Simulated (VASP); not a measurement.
Given:

```
MnAs
1.0
    1.79396    -3.10724     0.00000
    1.79396     3.10724     0.00000
    0.00000     0.00000     5.40787
Mn As
2 2
Direct
  0.00000   0.00000   0.50000
  0.00000   0.00000   0.00000
  0.33333   0.66667   0.25000
  0.66667   0.33333   0.75000
```
Starting moments (μB, in the order of the record's atoms Mn Mn As As): 2.9 2.9 -0.1 -0.1.

All values below come from PBE GGA, VASP's PBE PAW potentials (set 64) (plane waves; VASP). Numerical set-up: 500 eV cut-off, 10×10×6 Γ-centred mesh, first-order Methfessel-Paxton smearing of 0.10 eV, potentials Mn_pv As.

Energy and stress use the plane-wave basis of the starting cell.

Q: The ions, cell shape and volume at an external pressure of 10.0 GPa are relaxed. Which structure does the run end with?

A: 
```
MnAs
1.0
    1.76682    -3.06022     0.00000
    1.76682     3.06022     0.00000
    0.00000     0.00000     5.33091
Mn As
2 2
Direct
  0.00000   0.00000   0.50000
  0.00000   0.00000   0.00000
  0.33333   0.66667   0.25000
  0.66667   0.33333   0.75000
```
Space group P6_3/mmc (194), at a tolerance of 0.03 Å. The cell ends with 4.80 μB, on the sites 2.45 2.45 -0.09 -0.09 μB.

Q: How do energy and volume change from the first to the last step?

A: The energy (σ→0) changes by +29.9 meV/atom and the volume by -4.4 %, in 3 ionic steps.

```csv
step,E(σ→0) (eV),max force (eV/Å),pressure (GPa),volume (Å³)
1,-28.2260,0.000,4.94,60.29
2,-28.0010,0.000,13.23,56.23
3,-28.1063,0.000,10.03,57.65
```

The compound is MnAs in the NiAs type structure. This run relaxes it under an external pressure of 10 GPa. Symmetry was kept, so distortions that lower it aren't found.
